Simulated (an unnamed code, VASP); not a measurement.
# Cross-check of Ta2NOF (Ta2NOF MXene monolayer) between VASP and the unnamed code

One calculation is typed for both programs; each brings its own data sets. How far apart do they land? The structure shown is the end of the unnamed-code relaxation below.

Calculated with the unnamed code; plane waves, with VASP 6.6.1 beside it; LDA.

## Step 1: Starting point

The cell holds 5 atoms: 1 F, 2 Ta, 1 N and 1 O. Cell: a = 3.108 Å, b = 3.108 Å, c = 40.551 Å, α = 90.0°, β = 90.0°, γ = 120.0°. Vacuum lies along c.

## Step 2: unnamed code: relaxation, LDA

The unnamed code runs on its default PAW (the set named soft_2) files.

This run makes the geometry at which the two programs are then compared.

The input, input.yaml:

```yaml
crystal:
  lattice:
    - [3.15458, 0.0, 0.0]
    - [-1.57729, 2.7319464183, 0.0]
    - [0.0, 0.0, 40.5509642317]
  atoms:
    - { symbol: F, position: [0.3333333333, 0.6666666667, 0.4414198365] }
    - { symbol: Ta, position: [0.6666666667, 0.3333333333, 0.4671999046] }
    - { symbol: "N", position: [0.0, 0.0, 0.4978949386] }
    - { symbol: Ta, position: [0.3333333333, 0.6666666667, 0.5285899725] }
    - { symbol: O, position: [0.6666666667, 0.3333333333, 0.5585801635] }
  periodic: [true, true, false]
kpoints:
  mp_grid: { grid: [12, 12, 1] }
hamiltonian:
  xc: lda
scf:
  occupations: { method: fermi_dirac, width: 0.05 }
  convergence: { dr2_threshold: 1.0e-09 }
relax:
  f_tol: 0.004
  max_steps: 90
  cell: {}
output:
  write_potential: true
  write_density: true
  volumetric_format: npy
```

Run with:

```bash
$ dft run input.yaml --threads 2 --pin off --max-ram 3072MiB --backend cpu --events-out ev --progress --plain --runs-dir out
```

Numbers of over 12 decimals in the logs are rounded to 6 here.

The program printed:

```text
Warning: relax.cell: scf.convergence.dr2_threshold = 1e-9 eV is looser than the 2.29788973243e-10 eV advised for a relaxation that steers and ends on the stress (1e-10 eV for each atom of the cell: 5, times the square of relax.cell.stress_2d_tol = 0.05 N/m over 14.8 Å (the atoms' height at the walk's start and 5 Å past either face), 3.390e-2 GPa, over a crystal's default 0.05). What an SCF threshold leaves in a stress goes as its square root, and in the free energy as the threshold itself, and one threshold admits the most on a small cell: [figures from the program's tests cut] Set scf.convergence.dr2_threshold to 2.29788973243e-10 eV or tighter. [rest of the remark cut]
Engine: dft, x86_64-unknown-linux-gnu
Pseudopotentials: kind: paw
Pseudopotential: F, paw, valence charge 7, recommended cutoff 420 eV (normal), F.paw
Pseudopotential: Ta, paw, valence charge 13, recommended cutoff 420 eV (normal), Ta.paw
Pseudopotential: N, paw, valence charge 5, recommended cutoff 420 eV (normal), N.paw
Pseudopotential: O, paw, valence charge 6, recommended cutoff 420 eV (normal), O.paw
Functional definition: SPW92
  exchange = slater_x
  correlation = pw_c
Crystal: 5 atoms, lattice volume = 349.474 Å³
Basis set: ecut = 420 eV, 6771 PW (Γ)
Bands: 27, of which v1, the nominal top of the filled ones, is band 22 counted from 1 (21 counted from 0)
Symmetry: 6 space group operations
Space group: P3m1 (ITA 156), of the structure as read, at distance tolerance 7.0e-5 Å
k-points: 19 of 144 (time reversal used)
Non-local potential: F, projectors of the file, l = 0: 2, l = 1: 2, l = 2: 1
Non-local potential: Ta, projectors of the file, l = 0: 3, l = 1: 2, l = 2: 2, l = 3: 1
Non-local potential: N, projectors of the file, l = 0: 2, l = 1: 2, l = 2: 1
Non-local potential: O, projectors of the file, l = 0: 2, l = 1: 2, l = 2: 1
PAW form: soft (Blöchl's): semilocal exchange-correlation on the pseudo side does not see the compensation charge
PAW frozen core: F, regenerated for the run's functional, and the local potential with it (the file was generated under x = pbe(κ = 0.804, μ = 0.219515), c = pbe(β = 0.066725))
PAW frozen core: Ta, regenerated for the run's functional, and the local potential with it (the file was generated under x = pbe(κ = 0.804, μ = 0.219515), c = pbe(β = 0.066725))
PAW frozen core: N, regenerated for the run's functional, and the local potential with it (the file was generated under x = pbe(κ = 0.804, μ = 0.219515), c = pbe(β = 0.066725))
PAW frozen core: O, regenerated for the run's functional, and the local potential with it (the file was generated under x = pbe(κ = 0.804, μ = 0.219515), c = pbe(β = 0.066725))
PAW one-centre angular grid: F, 110 points (default); XC on 64 Gauss nodes
PAW one-centre angular grid: Ta, 590 points (default); XC on 64 Gauss nodes
PAW one-centre angular grid: N, 110 points (default); XC on 64 Gauss nodes
PAW one-centre angular grid: O, 110 points (default); XC on 64 Gauss nodes
Initial density: superposition of atomic densities (neutral atoms: chi_scale 0, normalization atom), corrected by the library's trained network
Initial wavefunctions: pseudopotential atomic-orbital guess
Functional: x = slater, c = lda
SCF iter   1: F=—  HF=-21090.463841 eV  |F-HF|=—  |Δ(HF+E_count)|=         —  Δρ=9.32e-3  dr2=1.14e0  ethr=1.77e-3  ⟨swp⟩=13.2  Hψ=4063  notcnv=0
preconditioner: auto → LDOS  [metal: Δε(μ)=0.072 eV  Ē_g=9.428 eV  σ=0.050 eV  W_gap=0.33  n_scr=24 (ndim 8)  ℏωp=10.1 eV  f_vac=0.810  D(μ)=2.83/eV (n_scr^D=14)  β→1.0]
SCF iter   2: F=—  HF=-21090.404582 eV  |F-HF|=—  |Δ(HF+E_count)|=   5.93e-2  Δρ=6.39e-3  dr2=2.27e-1  ethr=1.77e-3  ⟨swp⟩=3.5  Hψ=1030  notcnv=0
SCF iter   3: F=—  HF=-21090.382342 eV  |F-HF|=—  |Δ(HF+E_count)|=   2.22e-2  Δρ=1.15e-3  dr2=6.20e-3  ethr=5.16e-4  ⟨swp⟩=2.9  Hψ=946  notcnv=0
SCF iter   4: F=—  HF=-21090.382683 eV  |F-HF|=—  |Δ(HF+E_count)|=   3.40e-4  Δρ=3.50e-4  dr2=1.25e-3  ethr=1.41e-5  ⟨swp⟩=3.7  Hψ=1319  notcnv=0
SCF iter   5: F=—  HF=-21090.382626 eV  |F-HF|=—  |Δ(HF+E_count)|=   5.69e-5  Δρ=1.38e-4  dr2=3.45e-4  ethr=2.83e-6  ⟨swp⟩=3.5  Hψ=1087  notcnv=0
SCF iter   6: F=—  HF=-21090.382608 eV  |F-HF|=—  |Δ(HF+E_count)|=   1.81e-5  Δρ=5.80e-5  dr2=7.81e-5  ethr=7.83e-7  ⟨swp⟩=3.2  Hψ=953  notcnv=0
[...]
preconditioner: auto → LDOS  [metal: Δε(μ)=0.103 eV  Ē_g=10.139 eV  σ=0.050 eV  W_gap=0.40  n_scr=24 (ndim 8)  ℏωp=10.3 eV  f_vac=0.816  D(μ)=1.26/eV (n_scr^D=10)  β→1.0]
SCF iter   2: F=—  HF=-21091.882770 eV  |F-HF|=—  |Δ(HF+E_count)|=   6.01e-7  Δρ=5.84e-5  dr2=1.70e-5  ethr=7.84e-8  ⟨swp⟩=3.1  Hψ=941  notcnv=0
SCF iter   3: F=—  HF=-21091.882772 eV  |F-HF|=—  |Δ(HF+E_count)|=   1.82e-6  Δρ=1.70e-5  dr2=8.95e-7  ethr=3.86e-8  ⟨swp⟩=2.8  Hψ=843  notcnv=0
SCF iter   4: F=—  HF=-21091.882933 eV  |F-HF|=—  |Δ(HF+E_count)|=   1.61e-4  Δρ=7.03e-6  dr2=2.98e-7  ethr=2.03e-9  ⟨swp⟩=3.8  Hψ=1118  notcnv=0
SCF iter   5: F=—  HF=-21091.882933 eV  |F-HF|=—  |Δ(HF+E_count)|=   1.36e-8  Δρ=1.43e-6  dr2=3.58e-9  ethr=6.78e-10  ⟨swp⟩=2.8  Hψ=827  notcnv=0
SCF iter   6: F=-21091.882933 eV  HF=-21091.882933 eV  |F-HF|=8.59e-10  |Δ(HF+E_count)|=   7.07e-9  Δρ=3.04e-7  dr2=2.57e-10  ethr=2.27e-12  ⟨swp⟩=16.6  Hψ=5743  notcnv=0
SCF 10 converged in 6 iterations: F = -21091.882933 eV  dr2 = 2.57e-10
relax step  10: F+E_penalty+E_count = -21091.88293317 eV  Δ(F+E_penalty+E_count) = -3.568e-4 eV  max|allowed force component| = 2.268e-3 eV/Å  Δτ_max = 0.0014 Å  P = -0.007 N/m  Ω = 339.210 Å³  energy of the carried Pulay correction = +3.067e-4 eV  fix = [c, alpha, beta]  reactions: c -0.000 N/m  (6 SCF iters, accepted)
iter 1 solved again at ethr=2.41e-7 eV; its pass at ethr=3.10e-3 eV (dr2=1.06e-4 eV) is discarded
SCF iter   1: F=—  HF=-21091.882495 eV  |F-HF|=—  |Δ(HF+E_count)|=         —  Δρ=4.71e-6  dr2=1.66e-8  ethr=2.41e-7  ⟨swp⟩=7.4  Hψ=6914  notcnv=0
eigensolver tolerance schedule: the retry pair's looser diagonalisation over-reported the residual by 6400.46 of it (diagonalisation noise at 0.99 of the residual, at the tolerance the schedule requests for it); recorded, not acted on — ethr = c·dr2/N_el stays at c = 1.0e-1
preconditioner: auto → LDOS  [metal: Δε(μ)=0.104 eV  Ē_g=10.139 eV  σ=0.050 eV  W_gap=0.40  n_scr=24 (ndim 8)  ℏωp=10.3 eV  f_vac=0.816  D(μ)=1.26/eV (n_scr^D=10)  β→1.0]
SCF iter   2: F=—  HF=-21091.882659 eV  |F-HF|=—  |Δ(HF+E_count)|=   1.63e-4  Δρ=4.28e-6  dr2=5.60e-8  ethr=3.76e-11  ⟨swp⟩=7.1  Hψ=2452  notcnv=0
SCF iter   3: F=—  HF=-21091.882659 eV  |F-HF|=—  |Δ(HF+E_count)|=   8.52e-9  Δρ=1.21e-6  dr2=8.36e-9  ethr=3.76e-11  ⟨swp⟩=4.4  Hψ=1066  notcnv=0
SCF iter   4: F=-21091.882659 eV  HF=-21091.882659 eV  |F-HF|=3.97e-10  |Δ(HF+E_count)|=   1.15e-9  Δρ=3.94e-7  dr2=7.66e-10  ethr=2.27e-12  ⟨swp⟩=19.3  Hψ=6031  notcnv=0
SCF 11 converged in 4 iterations: F = -21091.882659 eV  dr2 = 7.66e-10
relax step  11: F+E_penalty+E_count = -21091.88265857 eV  Δ(F+E_penalty+E_count) = +2.746e-4 eV  max|allowed force component| = 2.286e-3 eV/Å  Δτ_max = 0.0000 Å  P = -0.010 N/m  Ω = 339.210 Å³  fix = [c, alpha, beta]  reactions: c -0.000 N/m  stress off target by 1.04e-2 N/m on what of the cell is left free  SCF on the basis re-selected at this cell (its energy is not comparable with the rows above)  (4 SCF iters)
basis re-selected at this cell: Δ(F+E_penalty+E_count) = +2.746e-4 eV, ΔP = -0.004 N/m vs the last step (what re-selecting the basis moved, of the pressure what is left beyond the Pulay correction that the steps carried, after the strain that the cell walked since its last selection, with what the two solves' SCF thresholds leave and, on support functions, any second-order correction that the steps lacked; it is no m [...]
WARN: The output density's exchange-correlation potential varies sharply where the density is thin. Do not read a vacuum level from v_tot or v_xc, or from such a field of the output density. On a cell that repeats whose density bears no net charge and no dipole along the vacuum's axis use v_es (v_loc + v_h of the components); under efield.dipole_correction with no amplitude use v_es + v_field, which holds any externa [...]
SCF converged after 4 iterations
Free energy (F): -21091.882659 eV
Harris-Foulkes:  -21091.882659 eV  (|F-HF|=3.97e-10)
Internal energy: -21091.872922 eV  (E = F + TS)
E sigma→0 (E₀):  -21091.877790 eV
Entropy (-TS):   -0.009737 eV (-1.947 meV/atom)
Fermi energy:    -4.627749 eV
--- Per-component energies (eV) ---
  E_band       = -1175.185577
  E_kinetic    = 1253.156317
  E_local      = -175831.950457  (includes V_loc(G=0)·N_el)
  E_nonlocal   = 214.792881
  E_hartree    = 87116.247536
  E_xc         = -646.131460
  E_vxc        = -681.519496  (∫ρ·V_xc dr)
  E_paw        = -16752.241522  (= ΣΔE_a)
  E_vpaw       = -362.167539  (= ΣTr[D̂ρ^β])
  E_aug_tail   = 0.004923  (compensation charges beyond the density's cutoff)
  E_ewald      = 83553.440838
  E_core_change = 0.808023  (= ΣΔE_core)
  E_smearing   = -0.009737  (= −TS)
  E_closure    = -0.000000  (closes the sum)
  Σ components = -21091.882659   (vs F -21091.882659, Δ=0.00e0)
--- Forces (eV/Å), atoms counted from 1 ---
  atom   1  F      0.00000000     0.00000000     0.00001351
  atom   2  Ta    -0.00000000     0.00000000    -0.00207001
  atom   3  N      0.00000000    -0.00000000     0.00106551
  atom   4  Ta     0.00000000     0.00000000     0.00082446
  atom   5  O     -0.00000000     0.00000000     0.00124743
  max |Σ_I F_I| component: 1.08e-3 eV/Å
--- 2D stress c σ (N/m, compression-positive) ---
       -0.010426       0.000000      -0.000000
        0.000000      -0.010426      -0.000000
       -0.000000      -0.000000      -0.000000
  P = ½ c Tr σ = -0.0104 N/m
--- Band table (eV; the first three rows and the last of 19) ---
  k-point 0: bands = [... 18 lower, -9.7714, -9.7546, -6.2698, -6.2698, -5.1941, -3.6019, -3.3856, -3.0642, ... 1 higher]
  k-point 1: bands = [... 18 lower, -9.8491, -9.5029, -6.4453, -6.1107, -5.1285, -3.6684, -3.2659, -2.9046, ... 1 higher]
  k-point 2: bands = [... 18 lower, -9.9995, -9.3824, -6.8125, -5.6549, -5.1464, -3.5373, -2.9937, -2.5721, ... 1 higher]
  k-point 18: bands = [... 18 lower, -9.9935, -9.8018, -5.6803, -5.3874, -4.9416, -2.6942, -2.4422, -1.6245, ... 1 higher]
  the weakly bound empty levels are not read free of the cell's end (no_gap_told)
--- Relaxed structure (9 steps of the walk, 9 accepted, 2 SCFs on fresh bases) ---
  F+E_penalty+E_count = -21091.88265857 eV   max|allowed force component| = 2.286e-3 eV/Å   (the final SCF, on the basis selected at the relaxed cell)
  cell:  # Å, volume = 339.2102 Å³
    - [3.107911, 0, 0]
    - [-1.553955, 2.691530, 0]
    - [0, 0, 40.5509642317]
  atoms:
    - { symbol: F, position: [0.333333, 0.666667, 0.439234] }
    - { symbol: Ta, position: [0.666667, 0.333333, 0.473282] }
    - { symbol: N, position: [9.680116794974417e-19, 0, 0.498912] }
    - { symbol: Ta, position: [0.333333, 0.666667, 0.528390] }
    - { symbol: O, position: [0.666667, 0.333333, 0.553867] }
```

Elapsed: 88 s, on 2 threads of AMD EPYC 7B13 (Zen 3), shared host; peak memory 0.6 GiB.

The column dr2 measures how far the density is from self-consistency, as an energy; F and HF (Harris–Foulkes) agree once it is small.

## Step 3: VASP: single point, LDA

The same cell, functional (in two slightly different forms), mesh and smearing now go to VASP, with its own data sets.

Lines of VASP's logs that name or quote its potential files are left out.

The input, INCAR:

```
SYSTEM = Ta2NOF
PREC = Accurate
ENCUT = 520
EDIFF = 1E-06
NELM = 120
ISMEAR = -1
SIGMA = 0.05
LREAL = .FALSE.
ALGO = Normal
GGA = CA
NBANDS = 26
LASPH = .TRUE.
LORBIT = 11
LWAVE = .FALSE.
LCHARG = .FALSE.
ISIF = 2
LDIPOL = .TRUE.
IDIPOL = 3
DIPOL = 0.5 0.5 0.499
LVHAR = .TRUE.
GGA_COMPAT = .FALSE.
NELMDL = -8
KPAR = 2
```

The input, POSCAR:

```
Ta2NOF
1.0
    3.1079106586      0.0000000000      0.0000000000
   -1.5539553293      2.6915295830      0.0000000000
    0.0000000000      0.0000000000     40.5509642317
F Ta N O
1 2 1 1
Direct
    0.3333333333      0.6666666667      0.4392337314
    0.6666666667      0.3333333333      0.4732820541
    0.3333333333      0.6666666667      0.5283896923
    0.0000000000      0.0000000000      0.4989123626
    0.6666666667      0.3333333333      0.5538669752
```

The input, KPOINTS:

```
Automatic mesh
0
Gamma
12 12 1
0 0 0
```

The projector-augmented-wave data sets are F, Ta_pv, N and O (LDA family, release 64).

Run with:

```bash
$ mpirun -np 2 vasp_std
```

The program printed:

```text
[banner, memory and clock lines left out]
running    2 mpi-ranks, on    1 nodes
 distrk:  each k-point on    1 cores,    2 groups
 distr:  one band on    1 cores,    1 groups

 POSCAR found type information on POSCAR F TaN O
 POSCAR found :  4 types and       5 ions
 LDA part: xc-table for (Slater(with rela. corr.)+CA(PZ))
 , standard interpolation
 POSCAR, INCAR and KPOINTS ok, starting setup
 FFT: planning ... GRIDC
 FFT: planning ... GRID_SOFT
 FFT: planning ... GRID
 WAVECAR not read
 entering main loop
       N       E                     dE             d eps       ncg     rms          rms(c)
DAV:   1     0.361118079852E+03    0.36112E+03   -0.19558E+04  1236   0.120E+03
DAV:   2    -0.125729898687E+02   -0.37369E+03   -0.36592E+03  1388   0.293E+02
DAV:   3    -0.573609296319E+02   -0.44788E+02   -0.44361E+02  1222   0.105E+02
DAV:   4    -0.584590267996E+02   -0.10981E+01   -0.10856E+01  1318   0.169E+01
DAV:   5    -0.584798969155E+02   -0.20870E-01   -0.20807E-01  1320   0.224E+00
DAV:   6    -0.584804496726E+02   -0.55276E-03   -0.55117E-03  1336   0.364E-01
DAV:   7    -0.584804665325E+02   -0.16860E-04   -0.16833E-04  1320   0.625E-02
DAV:   8    -0.584804672032E+02   -0.67072E-06   -0.67027E-06  1168   0.125E-02    0.371E+01
DAV:   9    -0.525715442315E+02    0.59089E+01   -0.42722E+01  1182   0.421E+01    0.168E+01
DAV:  10    -0.543553917818E+02   -0.17838E+01   -0.36732E+01  1336   0.310E+01    0.974E+00
DAV:  11    -0.533147108863E+02    0.10407E+01   -0.58719E+01  1224   0.346E+01    0.581E+00
DAV:  12    -0.519817853398E+02    0.13329E+01   -0.86961E+00  1224   0.141E+01    0.191E+00
DAV:  13    -0.519311730473E+02    0.50612E-01   -0.38306E-01  1288   0.403E+00    0.117E+00
DAV:  14    -0.519125835035E+02    0.18590E-01   -0.43233E-02  1266   0.139E+00    0.838E-01
[...]
DAV:  24    -0.518945973521E+02   -0.36741E-04   -0.67861E-06  1064   0.183E-02    0.186E-03
DAV:  25    -0.518946280678E+02   -0.30716E-04   -0.84554E-07   852   0.496E-03    0.108E-03
DAV:  26    -0.518946417725E+02   -0.13705E-04   -0.79031E-07   808   0.558E-03    0.146E-03
DAV:  27    -0.518946496925E+02   -0.79200E-05   -0.59144E-07   832   0.491E-03    0.620E-04
DAV:  28    -0.518946536445E+02   -0.39520E-05   -0.14013E-07   724   0.167E-03    0.305E-04
DAV:  29    -0.518946556688E+02   -0.20243E-05   -0.47452E-08   704   0.989E-04    0.210E-04
DAV:  30    -0.518946570408E+02   -0.13720E-05   -0.31627E-08   744   0.648E-04    0.140E-04
DAV:  31    -0.518946579208E+02   -0.87996E-06   -0.22358E-08   718   0.595E-04
   1 F= -.51894658E+02 E0= -.51889797E+02  d E =-.972230E-02
```

Hardware: 2 MPI ranks of Intel Xeon Platinum 8259CL at 2.50GHz (Skylake/Cascade Lake), shared host.

(Part 1 of 2 ends here.)

[Lines on the potential files, build, host, timing and source positions are cut from VASP's logs without a mark.]

[Logs are printed without paths, hosts, clocks, repeated set-up lines and the standing remarks that a program may print on its own settings, such as how far it seeks lower states.]

[Hosts, paths, dates, database ids (printed as entryN), source tags and the programs' standing remarks are cut or masked in the printed files.]

[VASP runs that did not converge can be left out without a line of their own.]
